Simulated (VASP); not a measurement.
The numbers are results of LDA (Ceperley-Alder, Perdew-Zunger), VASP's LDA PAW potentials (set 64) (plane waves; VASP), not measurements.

A VASP calculation is set up with these files.

File POSCAR:
```
SnTe
1
    0.0000000000     3.1173157275     3.1173157275
    3.1173157275     0.0000000000     3.1173157275
    3.1173157275     3.1173157275     0.0000000000
Sn Te
1 1
Direct
  0.0000000000   0.0000000000   0.0000000000
  0.5000000000   0.5000000000   0.5000000000
```

### INCAR
```
SYSTEM  =  SnTe
PREC  =  Accurate; ENCUT  =  400; LREAL  =  F
LASPH  =  T
EDIFF  =  1E-8; NELM  =  100; ALGO  =  Normal
LMAXMIX  =  4
ISMEAR  =  0; SIGMA  =  0.01
IBRION  =  8; NSW  =  1
LWAVE  =  F; LCHARG  =  F
LEPSILON  =  T
```

File KPOINTS:
```
Automatic mesh
0
gamma
 13 13 13
0 0 0
```

POTCAR, in this order: Sn_d Te (LDA.64 set). Program: vasp_std.

The resulting files:

File OSZICAR:
```
...
RMM:  13    -0.614396783373E+01   -0.14780E-10   -0.88233E-10  1147   0.505E-05
 Linear response to external field, progress :
  Direction:   1
       N       E                     dE             d eps       ncg     rms          rms(c)
RMM:   1    -0.776004862413E+01   -0.77600E+01   -0.54659E+01  7145   0.955E+00
RMM:   2    -0.120269735891E+02   -0.42669E+01   -0.19244E-01 10029   0.235E+00    0.437E+00
RMM:   3    -0.118488970569E+02    0.17808E+00   -0.16894E-01  8523   0.312E+00    0.238E+00
RMM:   4    -0.120205772530E+02   -0.17168E+00   -0.20353E-01  9606   0.330E+00    0.586E-01
RMM:   5    -0.120785080473E+02   -0.57931E-01   -0.18476E-02 10237   0.102E+00    0.120E-01
RMM:   6    -0.120805962168E+02   -0.20882E-02   -0.15474E-03 10501   0.256E-01    0.734E-02
RMM:   7    -0.120849399955E+02   -0.43438E-02   -0.19043E-04  9649   0.912E-02    0.141E-02
RMM:   8    -0.120857993129E+02   -0.85932E-03    0.94608E-05  9688   0.418E-02    0.640E-03
RMM:   9    -0.120856976446E+02    0.10167E-03    0.22567E-04 10716   0.141E-02    0.216E-03
RMM:  10    -0.120856858302E+02    0.11814E-04    0.36945E-05 10378   0.417E-03    0.508E-04
RMM:  11    -0.120856779199E+02    0.79103E-05    0.30095E-05 11194   0.118E-03    0.142E-04
RMM:  12    -0.120856799161E+02   -0.19962E-05    0.43020E-06 10732   0.367E-04    0.856E-05
RMM:  13    -0.120856797594E+02    0.15674E-06    0.61388E-06  7953   0.126E-04    0.261E-05
RMM:  14    -0.120856794166E+02    0.34280E-06    0.66942E-07  3690   0.567E-05    0.368E-06
 Linear response to external field, progress :
  Direction:   2
       N       E                     dE             d eps       ncg     rms          rms(c)
RMM:   1    -0.776021718812E+01   -0.77602E+01   -0.54660E+01  7162   0.955E+00
RMM:   2    -0.120269674148E+02   -0.42668E+01   -0.19212E-01 10025   0.235E+00    0.437E+00
RMM:   3    -0.118488914918E+02    0.17808E+00   -0.16894E-01  8525   0.312E+00    0.238E+00
RMM:   4    -0.120205856200E+02   -0.17169E+00   -0.20371E-01  9614   0.330E+00    0.586E-01
RMM:   5    -0.120785165867E+02   -0.57931E-01   -0.18499E-02 10242   0.102E+00    0.120E-01
RMM:   6    -0.120805989078E+02   -0.20823E-02   -0.15494E-03 10500   0.256E-01    0.733E-02
RMM:   7    -0.120849509610E+02   -0.43521E-02   -0.22370E-04  9664   0.912E-02    0.141E-02
RMM:   8    -0.120858071254E+02   -0.85616E-03   -0.11541E-04  9695   0.417E-02    0.642E-03
RMM:   9    -0.120857041694E+02    0.10296E-03    0.14065E-04 10704   0.141E-02    0.214E-03
RMM:  10    -0.120856930059E+02    0.11164E-04   -0.20764E-06 10387   0.419E-03    0.506E-04
RMM:  11    -0.120856854463E+02    0.75595E-05    0.28709E-05 11236   0.118E-03    0.141E-04
RMM:  12    -0.120856873316E+02   -0.18852E-05    0.15799E-06 10735   0.363E-04    0.856E-05
RMM:  13    -0.120856871425E+02    0.18909E-06    0.36911E-06  7912   0.124E-04    0.261E-05
RMM:  14    -0.120856868123E+02    0.33021E-06    0.13169E-07  3637   0.560E-05    0.347E-06
 Linear response to external field, progress :
  Direction:   3
       N       E                     dE             d eps       ncg     rms          rms(c)
RMM:   1    -0.776021848017E+01   -0.77602E+01   -0.54660E+01  7162   0.955E+00
RMM:   2    -0.120269798832E+02   -0.42668E+01   -0.19228E-01 10029   0.235E+00    0.437E+00
RMM:   3    -0.118488915355E+02    0.17809E+00   -0.16894E-01  8526   0.312E+00    0.238E+00
RMM:   4    -0.120205871090E+02   -0.17170E+00   -0.20372E-01  9612   0.330E+00    0.586E-01
RMM:   5    -0.120785130414E+02   -0.57926E-01   -0.18497E-02 10241   0.102E+00    0.120E-01
RMM:   6    -0.120805999602E+02   -0.20869E-02   -0.15454E-03 10500   0.256E-01    0.733E-02
RMM:   7    -0.120849506932E+02   -0.43507E-02   -0.16830E-04  9662   0.912E-02    0.141E-02
RMM:   8    -0.120858067462E+02   -0.85605E-03    0.14713E-04  9693   0.417E-02    0.641E-03
RMM:   9    -0.120857042516E+02    0.10249E-03    0.84873E-05 10713   0.141E-02    0.214E-03
RMM:  10    -0.120856930540E+02    0.11198E-04    0.23949E-05 10402   0.419E-03    0.506E-04
RMM:  11    -0.120856854419E+02    0.76122E-05    0.16922E-05 11237   0.118E-03    0.142E-04
RMM:  12    -0.120856873593E+02   -0.19174E-05   -0.40298E-07 10742   0.362E-04    0.853E-05
RMM:  13    -0.120856871211E+02    0.23816E-06    0.59503E-07  7888   0.123E-04    0.260E-05
RMM:  14    -0.120856868123E+02    0.30887E-06   -0.25182E-07  3614   0.559E-05    0.343E-06
 Linear response DOF=           2
 Linear response progress:
  Degree of freedom:   1/  2
       N       E                     dE             d eps       ncg     rms          rms(c)
RMM:   1    -0.217470645925E+00   -0.21747E+00    0.33672E-01  6774   0.121E+01
RMM:   2    -0.222911946235E+00   -0.54413E-02   -0.12902E-02  9554   0.101E+00    0.855E-02
RMM:   3    -0.222765417728E+00    0.14653E-03   -0.92410E-04 10411   0.280E-01    0.442E-02
RMM:   4    -0.222513787230E+00    0.25163E-03   -0.85304E-05 10246   0.831E-02    0.882E-03
RMM:   5    -0.222508955363E+00    0.48319E-05   -0.77370E-06 10466   0.264E-02    0.390E-03
RMM:   6    -0.222516940259E+00   -0.79849E-05   -0.12761E-06 10399   0.909E-03    0.125E-03
RMM:   7    -0.222517060048E+00   -0.11979E-06   -0.29157E-07 10701   0.366E-03    0.812E-04
RMM:   8    -0.222515695914E+00    0.13641E-05    0.94195E-08 10471   0.160E-03    0.312E-04
RMM:   9    -0.222515350374E+00    0.34554E-06    0.20162E-07 11127   0.772E-04    0.154E-04
RMM:  10    -0.222515011531E+00    0.33884E-06    0.40915E-07 10715   0.398E-04    0.567E-05
RMM:  11    -0.222514933998E+00    0.77533E-07    0.44414E-07 11001   0.199E-04    0.857E-06
RMM:  12    -0.222514858988E+00    0.75010E-07    0.23952E-07 10839   0.109E-04    0.156E-05
RMM:  13    -0.222514825254E+00    0.33734E-07    0.11705E-07 10712   0.556E-05    0.734E-06
RMM:  14    -0.222514854669E+00   -0.29415E-07    0.59014E-08  9402   0.301E-05    0.333E-05
RMM:  15    -0.222514837337E+00    0.17332E-07    0.31143E-08  7993   0.163E-05    0.201E-05
RMM:  16    -0.222514824087E+00    0.13251E-07    0.17120E-08  7406   0.913E-06    0.120E-05
RMM:  17    -0.222514810703E+00    0.13384E-07    0.66174E-09  7807   0.594E-06    0.108E-06
RMM:  18    -0.222514810805E+00   -0.10158E-09    0.41849E-09  4907   0.329E-06    0.989E-07
 Linear response progress:
  Degree of freedom:   2/  2
       N       E                     dE             d eps       ncg     rms          rms(c)
RMM:   1    -0.479662086586E-01   -0.47966E-01    0.63085E-02 11333   0.101E+00
RMM:   2    -0.483244603283E-01   -0.35825E-03   -0.20752E-03 10145   0.254E-01    0.674E-02
RMM:   3    -0.484721020710E-01   -0.14764E-03   -0.17231E-04 10131   0.735E-02    0.499E-02
RMM:   4    -0.486922015729E-01   -0.22010E-03   -0.27735E-05  9967   0.372E-02    0.611E-03
RMM:   5    -0.487016889085E-01   -0.94873E-05   -0.11985E-06 10250   0.909E-03    0.308E-03
RMM:   6    -0.487025201771E-01   -0.83127E-06   -0.10560E-07  9974   0.261E-03    0.795E-04
RMM:   7    -0.487009027487E-01    0.16174E-05    0.36335E-08 10413   0.562E-04    0.132E-04
RMM:   8    -0.487010192960E-01   -0.11655E-06   -0.44695E-10  9820   0.187E-04    0.374E-05
RMM:   9    -0.487010175375E-01    0.17584E-08    0.12578E-07 10787   0.647E-05    0.216E-05
RMM:  10    -0.487010523244E-01   -0.34787E-07    0.48609E-07 11141   0.173E-05    0.432E-06
RMM:  11    -0.487010311332E-01    0.21191E-07    0.35443E-08  9826   0.514E-06    0.101E-06
RMM:  12    -0.487010337465E-01   -0.26133E-08   -0.14503E-08  7215   0.199E-06    0.279E-07
 Linear response finished
```

**OUTCAR**
```
------------------------ aborting loop because EDIFF is reached ----------------------------------------

 HEAD OF MICROSCOPIC STATIC DIELECTRIC TENSOR (INDEPENDENT PARTICLE, excluding Hartree and local field effects)
 ------------------------------------------------------
          73.038918     0.000000    -0.000000
           0.000000    73.038918     0.000000
           0.000000     0.000000    73.038918
 ------------------------------------------------------

 MACROSCOPIC STATIC DIELECTRIC TENSOR (including local field effects in DFT)
 ------------------------------------------------------
          70.857227    -0.000000    -0.000000
          -0.000000    70.857227     0.000000
           0.000000    -0.000000    70.857227
 ------------------------------------------------------

 PIEZOELECTRIC TENSOR (including local field effects)  for field in x, y, z        (e  Angst)
          XX          YY          ZZ          XY          YZ          ZX
  --------------------------------------------------------------------------------
  x     0.00000     0.00000     0.00000     0.00000     0.00000     0.00000
  y     0.00000     0.00000     0.00000     0.00000     0.00000     0.00000
  z     0.00000     0.00000     0.00000     0.00000     0.00000     0.00000

 PIEZOELECTRIC TENSOR (including local field effects)  for field in x, y, z        (C/m^2)
          XX          YY          ZZ          XY          YZ          ZX
  --------------------------------------------------------------------------------
  x     0.00000     0.00000     0.00000     0.00000     0.00000     0.00000
  y     0.00000     0.00000     0.00000     0.00000     0.00000     0.00000
  z     0.00000     0.00000     0.00000     0.00000     0.00000     0.00000

 BORN EFFECTIVE CHARGES (including local field effects) (in |e|, cummulative output)
 ---------------------------------------------------------------------------------
 ion    1
    1     7.99220     0.00000     0.00000
    2     0.00000     7.99220     0.00000
    3     0.00000     0.00000     7.99220
 ion    2
    1    -7.99220     0.00000     0.00000
    2     0.00000    -7.99220     0.00000
    3     0.00000     0.00000    -7.99220

   1 f  =    1.102221 THz     6.925456 2PiTHz   36.766120 cm-1     4.558416 meV
             X         Y         Z           dx          dy          dz
      0.000000  0.000000  0.000000     0.721128   -0.000000    0.000000
      3.117316  3.117316  3.117316    -0.692802    0.000000    0.000000

   2 f  =    1.102221 THz     6.925456 2PiTHz   36.766120 cm-1     4.558416 meV
             X         Y         Z           dx          dy          dz
      0.000000  0.000000  0.000000     0.000000    0.721128   -0.000000
      3.117316  3.117316  3.117316    -0.000000   -0.692802    0.000000

   3 f  =    1.102221 THz     6.925456 2PiTHz   36.766120 cm-1     4.558416 meV
             X         Y         Z           dx          dy          dz
      0.000000  0.000000  0.000000    -0.000000    0.000000    0.721128
      3.117316  3.117316  3.117316    -0.000000   -0.000000   -0.692802

   4 f/i=    0.002184 THz     0.013720 2PiTHz    0.072837 cm-1     0.009031 meV
             X         Y         Z           dx          dy          dz
      0.000000  0.000000  0.000000     0.000226   -0.146321    0.677174
      3.117316  3.117316  3.117316     0.000235   -0.152303    0.704861

   5 f/i=    0.002184 THz     0.013720 2PiTHz    0.072837 cm-1     0.009031 meV
             X         Y         Z           dx          dy          dz
      0.000000  0.000000  0.000000    -0.613642    0.314289    0.068115
      3.117316  3.117316  3.117316    -0.638732    0.327139    0.070900

   6 f/i=    0.002184 THz     0.013720 2PiTHz    0.072837 cm-1     0.009031 meV
             X         Y         Z           dx          dy          dz
      0.000000  0.000000  0.000000    -0.321585   -0.599822   -0.129499
      3.117316  3.117316  3.117316    -0.334734   -0.624347   -0.134794

 MACROSCOPIC STATIC DIELECTRIC TENSOR IONIC CONTRIBUTION
 ------------------------------------------------------
         624.158404     0.000000     0.000000
           0.000000   624.158404    -0.000000
           0.000000    -0.000000   624.158404
 ------------------------------------------------------

 ELASTIC MODULI CONTR FROM IONIC RELAXATION (kBar)
 Direction    XX          YY          ZZ          XY          YZ          ZX
 --------------------------------------------------------------------------------
 XX           0.0000      0.0000      0.0000      0.0000      0.0000      0.0000
 YY           0.0000      0.0000      0.0000      0.0000      0.0000      0.0000
 ZZ           0.0000      0.0000      0.0000      0.0000      0.0000      0.0000
 XY           0.0000      0.0000      0.0000      0.0000      0.0000      0.0000
 YZ           0.0000      0.0000      0.0000      0.0000      0.0000      0.0000
 ZX           0.0000      0.0000      0.0000      0.0000      0.0000      0.0000
 --------------------------------------------------------------------------------

 PIEZOELECTRIC TENSOR IONIC CONTR  for field in x, y, z        (C/m^2)
          XX          YY          ZZ          XY          YZ          ZX
  --------------------------------------------------------------------------------
  x     0.00000     0.00000     0.00000     0.00000     0.00000     0.00000
  y     0.00000     0.00000     0.00000     0.00000     0.00000     0.00000
  z     0.00000     0.00000     0.00000     0.00000     0.00000     0.00000
```
(Selected blocks of OUTCAR.)

The dielectric response, the Born charges and the soft optical mode may not be converged in the k-mesh: SnTe's small gap lies near L, a point that this odd, Γ-centred mesh misses. Spin-orbit coupling, which matters for the band edges of SnTe, is left out.

The compound is SnTe in the rock salt structure, which distorts at low temperature. It was relaxed first.
